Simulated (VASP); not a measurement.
Computed with TPSS meta-GGA, VASP's PBE PAW potentials (set 64) (plane waves; VASP 6.6.1).

VASP input:

### INCAR
```
SYSTEM=SnTe
PREC=Accurate; ENCUT=520; LREAL=.FALSE.
LASPH=.TRUE.
EDIFF=1E-6; NELM=100; ALGO=Normal
LMAXMIX=4; LMIXTAU=.TRUE.
ISMEAR=0; SIGMA=0.05
METAGGA=TPSS
IBRION=2; NSW=60; ISIF=3
EDIFFG=-0.01
LWAVE=.FALSE.; LCHARG=.FALSE.
```

File POSCAR:
```
SnTe
1
   -0.0000000000     3.1886271961     3.1886271961
    3.1886271961     0.0000000000     3.1886271961
    3.1886271961     3.1886271961    -0.0000000000
Sn Te
1 1
Direct
  0.0000000000   0.0000000000   0.0000000000
  0.5000000000   0.5000000000   0.5000000000
```

### KPOINTS
```
K-points
0
Gamma
  7 7 7
0 0 0
```

POTCAR, in this order: Sn_d Te (PBE.64 set). Program: vasp_std.

The resulting files:

File OSZICAR:
```
       N       E                     dE             d eps       ncg     rms          rms(c)
DAV:   1     0.104038876122E+03    0.10404E+03   -0.99857E+03   560   0.164E+03
DAV:   2    -0.123988501425E+02   -0.11644E+03   -0.11454E+03   578   0.375E+02
DAV:   3    -0.227628312802E+02   -0.10364E+02   -0.10283E+02   752   0.103E+02
DAV:   4    -0.230058631186E+02   -0.24303E+00   -0.24295E+00   632   0.169E+01
DAV:   5    -0.230127141184E+02   -0.68510E-02   -0.68509E-02   764   0.282E+00    0.613E+00
DAV:   6    -0.231722269122E+02   -0.15951E+00   -0.61545E+00   596   0.297E+01    0.221E+00
DAV:   7    -0.236602254817E+02   -0.48800E+00   -0.57353E-01   560   0.899E+00    0.160E+00
DAV:   8    -0.235318414187E+02    0.12838E+00   -0.19645E-01   638   0.317E+00    0.105E+00
DAV:   9    -0.233686727562E+02    0.16317E+00   -0.73102E+03   560   0.131E+05    0.348E-01
DAV:  10    -0.234837094138E+02   -0.11504E+00   -0.57238E-01   560   0.956E+00    0.277E-01
DAV:  11    -0.236531063186E+02   -0.16940E+00   -0.74517E-02   572   0.287E+00    0.275E-01
DAV:  12    -0.236527708836E+02    0.33544E-03   -0.21524E-03   722   0.470E-01    0.262E-01
DAV:  13    -0.236531659551E+02   -0.39507E-03   -0.63984E-05   676   0.729E-02    0.305E-01
DAV:  14    -0.236565567682E+02   -0.33908E-02   -0.32579E-03   560   0.840E-01    0.177E-01
DAV:  15    -0.236564526405E+02    0.10413E-03   -0.11073E-04   602   0.127E-01    0.192E-01
DAV:  16    -0.236565686150E+02   -0.11597E-03   -0.73881E-05   560   0.117E-01    0.180E-01
DAV:  17    -0.236564674894E+02    0.10113E-03   -0.86081E-05   692   0.163E-01    0.915E-02
DAV:  18    -0.236565033230E+02   -0.35834E-04   -0.34944E-05   560   0.830E-02    0.450E-02
DAV:  19    -0.236565094223E+02   -0.60993E-05   -0.55844E-06   572   0.289E-02    0.403E-02
DAV:  20    -0.236565075965E+02    0.18258E-05   -0.74540E-06   578   0.250E-02    0.240E-02
DAV:  21    -0.236565079381E+02   -0.34162E-06   -0.39095E-06   612   0.192E-02
   1 F= -.23656508E+02 E0= -.23656508E+02  d E =-.236565E+02
```

OUTCAR:
```
------------------------ aborting loop because EDIFF is reached ----------------------------------------
  FORCE on cell =-STRESS in cart. coord.  units (eV):
  Direction    XX          YY          ZZ          XY          YZ          ZX
  --------------------------------------------------------------------------------------
  Total       -0.0136284     -0.0136284     -0.0136284      0.0000000      0.0000000      0.0000000
  in kB       -0.3367554     -0.3367554     -0.3367554      0.0000000      0.0000000      0.0000000
  external PRESSURE =      -0.3367554 kB  Pullay stress =       0.0000000 kB
  volume of cell :       64.84
      direct lattice vectors                 reciprocal lattice vectors
     0.000000000  3.188627196  3.188627196    -0.156807293  0.156807293  0.156807293
     3.188627196  0.000000000  3.188627196     0.156807293 -0.156807293  0.156807293
     3.188627196  3.188627196  0.000000000     0.156807293  0.156807293 -0.156807293
 POSITION                                       TOTAL-FORCE (eV/Angst)
 -----------------------------------------------------------------------------------
      0.00000      0.00000      0.00000         0.000000      0.000000     -0.000000
      3.18863      3.18863      3.18863        -0.000000     -0.000000      0.000000
 -----------------------------------------------------------------------------------
    total drift:                               -0.000000      0.000000      0.000000
  FREE ENERGIE OF THE ION-ELECTRON SYSTEM (eV)
  ---------------------------------------------------
  free  energy   TOTEN  =       -23.6565079381 eV

  energy  without entropy=      -23.6565079381  energy(sigma->0) =      -23.65650794

 reached required accuracy - stopping structural energy minimisation
```
(Selected blocks of OUTCAR.)

**OUTCAR**
```
 val. band max:        6.1884590450   @ k =   0.4286   0.0000   0.0000

 cond. band min:       6.8472397488   @ k =   0.4286   0.0000   0.0000


 Fermi energy:         6.4907899238

 k-point     1 :       0.0000    0.0000    0.0000
  band No.  band energies     occupation
      1     -15.5124      2.00000
      2     -15.5124      2.00000
      3     -15.5007      2.00000
      4     -15.5007      2.00000
      5     -15.5007      2.00000
      6      -6.2155      2.00000
      7       1.6741      2.00000
      8       4.4192      2.00000
      9       4.4192      2.00000
     10       4.4192      2.00000
     11       9.8074      0.00000
     12       9.8074      0.00000
     13       9.8074      0.00000
     14      11.3390      0.00000

 k-point     2 :       0.1429    0.0000    0.0000
  band No.  band energies     occupation
      1     -15.5128      2.00000
      2     -15.5128      2.00000
      3     -15.5002      2.00000
      4     -15.4996      2.00000
      5     -15.4995      2.00000
      6      -6.0504      2.00000
      7       0.8733      2.00000
      8       4.4466      2.00000
      9       4.4466      2.00000
     10       4.9542      2.00000
     11       9.0014      0.00000
     12       9.0237      0.00000
     13       9.0237      0.00000
     14      11.2132      0.00000

 k-point     3 :       0.2857    0.0000    0.0000
  band No.  band energies     occupation
      1     -15.5146      2.00000
      2     -15.5146      2.00000
      3     -15.4994      2.00000
      4     -15.4971      2.00000
      5     -15.4971      2.00000
      6      -5.6006      2.00000
      7      -0.5131      2.00000
      8       4.5474      2.00000
      9       4.5474      2.00000
     10       5.6511      2.00000
     11       7.7937      0.00000
     12       7.8483      0.00000
     13       7.8483      0.00000
     14      11.8392      0.00000

 k-point     4 :       0.4286    0.0000    0.0000
  band No.  band energies     occupation
...
```

Unless said otherwise, spin-orbit coupling is left out, though it shifts the bands of the heavy elements here.

The compound is SnTe in the rock salt structure, which distorts at low temperature. It was relaxed first. The start is the result of an earlier pass. The band edges listed are those on the 7×7×7 mesh, which misses the L point. SnTe's band edges lie at or near L, so the gap between the listed values is too wide.
